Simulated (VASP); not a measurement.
# SnGeSe2 (P4/mmm) in VASP: single point with PBE

Aim: the single point of SnGeSe2 with PBE.

All numbers are computed with VASP 6.6.1; they aren't measurements. Logs are shortened: lines on timing, memory, paths and dates and some standing lists are left out, and cuts for length are marked.

## (1) The cell of the first run

The structure is tetragonal, space group P4/mmm (No. 123). Conventional cell: a = 4.118 Å, b = 4.118 Å, c = 5.842 Å, α = 90.00°, β = 90.00°, γ = 90.00°. Within 3.8 Å of Ge (site symmetry 4/mmm) lie 6 Se at 2.91 to 2.92 Å. Se (site symmetry 4/mmm) has 4 Sn at 2.91 Å and 2 Ge at 2.92 Å within 3.8 Å. Within 3.8 Å of Se (site symmetry 4/mmm) lie 4 Ge at 2.91 Å and 2 Sn at 2.92 Å. Sn (site symmetry 4/mmm) has 6 Se at 2.91 to 2.92 Å within 3.8 Å.

## (2) Single point, PBE

File INCAR:

```
SYSTEM = SnGeSe2
ALGO = Normal
EDIFF = 1E-6
ENCUT = 500
GGA = PE
GGA_COMPAT = .FALSE.
ISIF = 2
ISMEAR = -1
LASPH = .TRUE.
LCHARG = .FALSE.
LREAL = .FALSE.
LWAVE = .FALSE.
NBANDS = 28
NELM = 120
PREC = Accurate
SIGMA = 0.02
```

File KPOINTS:

```
k-points
0
G
  6 6 4
  0 0 0
```

File POSCAR:

```
SnGeSe2
1.0
    4.1184177207      0.0000000000      0.0000000000
    0.0000000000      4.1184177207      0.0000000000
    0.0000000000      0.0000000000      5.8424223459
Ge Se Sn
1 2 1
Direct
    0.0000000000      0.0000000000      0.0000000000
    0.0000000000      0.0000000000      0.5000000000
    0.5000000000      0.5000000000      0.0000000000
    0.5000000000      0.5000000000      0.5000000000
```

Potentials or basis: VASP PAW PBE potentials, release 64 (Ge_d, Se, Sn_d).

Command:

```sh
$ cat potpaw_PBE.64/Ge_d/POTCAR potpaw_PBE.64/Se/POTCAR potpaw_PBE.64/Sn_d/POTCAR > POTCAR
$ mpirun -np 1 vasp_std > vasp.out
```

OUTCAR:

```text
SYSTEM = SnGeSe2
   EDIFF = 1E-6
   ENCUT = 500
   GGA = PE
   ISIF = 2
   ISMEAR = -1
   LASPH = .TRUE.
   LREAL = .FALSE.
   NELM = 120
   PREC = Accurate

 ion  position               nearest neighbor table
   1  0.000  0.000  0.000-
   2  0.000  0.000  0.500-   4 2.91   4 2.91   4 2.91   4 2.91
   3  0.500  0.500  0.000-   4 2.92   4 2.92
   4  0.500  0.500  0.500-   2 2.91   2 2.91   2 2.91   2 2.91   3 2.92   3 2.92

  LATTYP: Found a simple tetragonal cell.
 ALAT       =     4.1184177207
 C/A-ratio  =     1.4186084905

  Lattice vectors:

 A1 = (   4.1184177207,   0.0000000000,   0.0000000000)
 A2 = (   0.0000000000,   4.1184177207,   0.0000000000)
 A3 = (   0.0000000000,   0.0000000000,   5.8424223459)

Analysis of symmetry for initial positions (statically):
=====================================================================
 Subroutine PRICEL returns:
 Original cell was already a primitive cell.

 Routine SETGRP: Setting up the symmetry group for a
 simple tetragonal supercell.

 Subroutine GETGRP returns: Found 16 space group operations
 (whereof 16 operations were pure point group operations)
 out of a pool of 16 trial point group operations.

The static configuration has the point symmetry D_4h.

Analysis of symmetry for dynamics (positions and initial velocities):
=====================================================================
 Subroutine PRICEL returns:
 Original cell was already a primitive cell.

 Routine SETGRP: Setting up the symmetry group for a
 simple tetragonal supercell.

 Subroutine GETGRP returns: Found 16 space group operations
 (whereof 16 operations were pure point group operations)
 out of a pool of 16 trial point group operations.

The dynamic configuration has the point symmetry D_4h.

 Subroutine INISYM returns: Found 16 space group operations
 (whereof 16 operations are pure point group operations),
 and found     1 'primitive' translations

----------------------------------------------------------------------------------------

                                     Primitive cell

  volume of cell :      99.0955

  direct lattice vectors                    reciprocal lattice vectors
     4.118417721  0.000000000  0.000000000     0.242811698  0.000000000  0.000000000
     0.000000000  4.118417721  0.000000000     0.000000000  0.242811698  0.000000000
     0.000000000  0.000000000  5.842422346     0.000000000  0.000000000  0.171161881

  length of vectors
     4.118417721  4.118417721  5.842422346     0.242811698  0.242811698  0.171161881

  position of ions in fractional coordinates (direct lattice)
     0.000000000  0.000000000  0.000000000
     0.000000000  0.000000000  0.500000000
     0.500000000  0.500000000  0.000000000
     0.500000000  0.500000000  0.500000000

  ion indices of the primitive-cell ions
   primitive index   ion index
                 1           1
                 2           2
                 3           3
                 4           4

----------------------------------------------------------------------------------------

 KPOINTS: k-points

Automatic generation of k-mesh.
 Grid dimensions read from file:
 generate k-points for:    6    6    4

 Generating k-lattice:

  Cartesian coordinates                     Fractional coordinates (reciprocal lattice)
     0.040468616  0.000000000  0.000000000     0.166666667  0.000000000  0.000000000
     0.000000000  0.040468616  0.000000000     0.000000000  0.166666667  0.000000000
     0.000000000  0.000000000  0.042790470     0.000000000  0.000000000  0.250000000

  Length of vectors
     0.040468616  0.040468616  0.042790470

  Shift w.r.t. Gamma in fractional coordinates (k-lattice)
     0.000000000  0.000000000  0.000000000

 Subroutine IBZKPT returns following result:
 ===========================================

 Found     30 irreducible k-points:

 Following reciprocal coordinates:
            Coordinates               Weight
  0.000000  0.000000  0.000000      1.000000
  0.166667  0.000000  0.000000      4.000000
  0.333333  0.000000  0.000000      4.000000
  0.500000  0.000000  0.000000      2.000000
  0.166667  0.166667  0.000000      4.000000
  0.333333  0.166667  0.000000      8.000000
[... 16 lines left out ...]
  0.333333  0.000000  0.500000      4.000000
  0.500000  0.000000  0.500000      2.000000
 [... further k-points ...]
   k-points           NKPTS =     30   k-points in BZ     NKDIM =     30   number of bands    NBANDS=     28
   number of dos      NEDOS =    301   number of ions     NIONS =      4
   total plane-waves  NPLWV =  43200
   dimension x,y,z NGX =    30 NGY =   30 NGZ =   48
   dimension x,y,z NGXF=    60 NGYF=   60 NGZF=   96
   ions per type =               1   2   1
   NGX,Y,Z   is equivalent  to a cutoff of  12.11, 12.11, 13.66 a.u.
   NGXF,Y,Z  is equivalent  to a cutoff of  24.22, 24.22, 27.32 a.u.
 SYSTEM =  SnGeSe2
   PREC   = accura    normal or accurate (medium, high low for compatibility)
   ISTART =      0    job   : 0-new  1-cont  2-samecut
   ICHARG =      2    charge: 1-file 2-atom 10-const
   ISPIN  =      1    spin polarized calculation?
   LNONCOLLINEAR =      F non collinear calculations
   LSORBIT =      F    spin-orbit coupling
   LASPH  =      T    aspherical Exc in radial PAW
   ENCUT  =  500.0 eV  36.75 Ry    6.06 a.u.   7.51  7.51 10.65*2*pi/ulx,y,z
   NELM   =    120;   NELMIN=  2; NELMDL= -5     # of ELM steps
   EDIFF  = 0.1E-05   stopping-criterion for ELM
   LREAL  =      F    real-space projection
   EDIFFG = 0.1E-04   stopping-criterion for IOM
   NSW    =      0    number of steps for IOM
   IBRION =     -1    ionic relax: 0-MD 1-quasi-New 2-CG
   NFREE  =      0    steps in history (QN), initial steepest desc. (CG)
   ISIF   =      2    stress and relaxation
   ISYM   =      2    0-nonsym 1-usesym 2-fastsym
   POTIM  = 0.5000    time-step for ionic-motion
   TEBEG  =    0.0;   TEEND  =   0.0 temperature during run
   PSTRESS=    0.0 pullay stress
   NELECT =      40.0000    total number of electrons
   NUPDOWN=      -1.0000    fix difference up-down
   EMIN   =  10.00;   EMAX   =-10.00  energy-range for DOS
   EFERMI =   0.00;   METHOD = LEGACY
   ISMEAR =    -1;   SIGMA  =   0.02  broadening in eV -4-tet -1-fermi 0-gaus
   EFERMI_NEDOS =   21; number of points for ismear=-14 and -15
   IALGO  =     38    algorithm
   IMIX   =      4    mixing-type and parameters
     AMIX     =   0.40;   BMIX     =  1.00
     AMIX_MAG =   1.60;   BMIX_MAG =  1.00
  volume/ion in A,a.u.               =      24.77       167.18
  Fermi-wavevector in a.u.,A,eV,Ry     =   1.209884  2.286348 19.916457  1.463818
  Thomas-Fermi vector in A             =   2.345447
   LORBIT       =      0    0 simple, 1 ext, 2 COOP (PROOUT), +10 PAW based schemes
   GGA     = PE    functional components
   LHFCALC =     F    Hartree Fock is set to
   AEXX    =    0.0000 exact exchange contribution
   IVDW    =     0    specifies the selected vdW correction
   LEPSILON=     F    determine dielectric tensor
   LRPA    =     F    only Hartree local field effects (RPA)
 non-spin polarized calculation
  energy-cutoff  :      500.00
  volume of cell :       99.10
 maximum number of plane-waves:      2566
   NGX = 15   NGY = 15   NGZ = 21

 number of electron      40.0000006 magnetization

 Free energy of the ion-electron system (eV)
  ---------------------------------------------------
  ext. energy  EPLUGINS =         0.00000000
  ---------------------------------------------------
  free energy    TOTEN  =       -16.53189868 eV

  energy without entropy =      -16.53125023  energy(sigma->0) =      -16.53157446

 E-fermi :   5.3506     XC(G=0):  -9.8397

 val. band max:        5.3303051172   @ k =   0.5000   0.0000   0.5000
 cond. band min:       5.3708464405   @ k =   0.5000   0.0000   0.5000
 fundamental gap:      0.0405413233
 Fermi energy:         5.3506230723

 k-point     1 :       0.0000    0.0000    0.0000
  band No.  band energies     occupation
      1     -19.8145      2.00000
      2     -19.8114      2.00000
      3     -19.8102      2.00000
      4     -19.8094      2.00000
      5     -19.8094      2.00000
      6     -16.1917      2.00000
[... 20 lines left out ...]
     27      11.3498      0.00000
     28      11.3664      0.00000

 k-point     2 :       0.1667    0.0000    0.0000
  band No.  band energies     occupation
      1     -19.8141      2.00000
      2     -19.8107      2.00000
      3     -19.8107      2.00000
      4     -19.8096      2.00000
      5     -19.8093      2.00000
      6     -16.1889      2.00000
[... 20 lines left out ...]
     27      11.0913      0.00000
     28      11.5871      0.00000

 k-point     3 :       0.3333    0.0000    0.0000
  band No.  band energies     occupation
      1     -19.8136      2.00000
      2     -19.8116      2.00000
      3     -19.8101      2.00000
      4     -19.8093      2.00000
      5     -19.8091      2.00000
      6     -16.1845      2.00000
[... 20 lines left out ...]
     27      11.8509      0.00000
     28      11.8884      0.00000

 k-point     4 :       0.5000    0.0000    0.0000
  band No.  band energies     occupation
      1     -19.8134      2.00000
      2     -19.8121      2.00000
      3     -19.8103      2.00000
      4     -19.8093      2.00000
      5     -19.8082      2.00000
      6     -16.1828      2.00000
[... 578 lines left out ...]
     27      10.3276      0.00000
     28      10.5959      0.00000

 k-point    23 :       0.3333    0.0000    0.5000
  band No.  band energies     occupation
      1     -19.8133      2.00000
      2     -19.8116      2.00000
      3     -19.8101      2.00000
      4     -19.8094      2.00000
      5     -19.8091      2.00000
      6     -16.1808      2.00000
[... 20 lines left out ...]
     27      12.4213      0.00000
     28      12.5217      0.00000

 k-point    24 :       0.5000    0.0000    0.5000
  band No.  band energies     occupation
      1     -19.8131      2.00000
      2     -19.8121      2.00000
      3     -19.8103      2.00000
      4     -19.8093      2.00000
      5     -19.8082      2.00000
      6     -16.1792      2.00000
[... 20 lines left out ...]
     27      14.1160      0.00000
     28      14.2294      0.00000

 [... further k-points ...]

------------------------ aborting loop because EDIFF is reached ----------------------------------------

  FORCE on cell =-STRESS in cart. coord.  units (eV):
  Direction    XX          YY          ZZ          XY          YZ          ZX
  --------------------------------------------------------------------------------------
  -------------------------------------------------------------------------------------
  Total        0.7244951      0.7244951      0.7706075      0.0000000     -0.0000000     -0.0000000
  in kB       11.7136507     11.7136507     12.4591973      0.0000000     -0.0000000     -0.0000000
  external PRESSURE =      11.9621662 kB  Pullay stress =       0.0000000 kB

 VOLUME and BASIS-vectors are now :
 -----------------------------------------------------------------------------
  energy-cutoff  :      500.00
  volume of cell :       99.10
      direct lattice vectors                 reciprocal lattice vectors
     4.118417721  0.000000000  0.000000000     0.242811698  0.000000000  0.000000000
     0.000000000  4.118417721  0.000000000     0.000000000  0.242811698  0.000000000
     0.000000000  0.000000000  5.842422346     0.000000000  0.000000000  0.171161881

 POSITION                                       TOTAL-FORCE (eV/Angst)
 -----------------------------------------------------------------------------------
      0.00000      0.00000      0.00000         0.000000      0.000000      0.000000
      0.00000      0.00000      2.92121         0.000000      0.000000      0.000000
      2.05921      2.05921      0.00000         0.000000      0.000000      0.000000
      2.05921      2.05921      2.92121         0.000000      0.000000      0.000000
 -----------------------------------------------------------------------------------
    total drift:                                0.000000      0.000000      0.000000

  FREE ENERGIE OF THE ION-ELECTRON SYSTEM (eV)
  ---------------------------------------------------
  free  energy   TOTEN  =       -16.5318986787 eV

  energy  without entropy=      -16.5312502321  energy(sigma->0) =      -16.53157446
```

It took 51 s on 1 thread of Intel Xeon (Emerald Rapids), shared host; peak memory 0.25 GiB.

Results:

| Item | Value |
| --- | --- |
| Free energy | -16.5319 eV |
| Pressure | 1.2 GPa |
| Band gap on the k mesh | 0.04 eV |

Caveat: spin-orbit coupling is left out, which moves the levels of the heavy elements. A k mesh can miss the band edges.
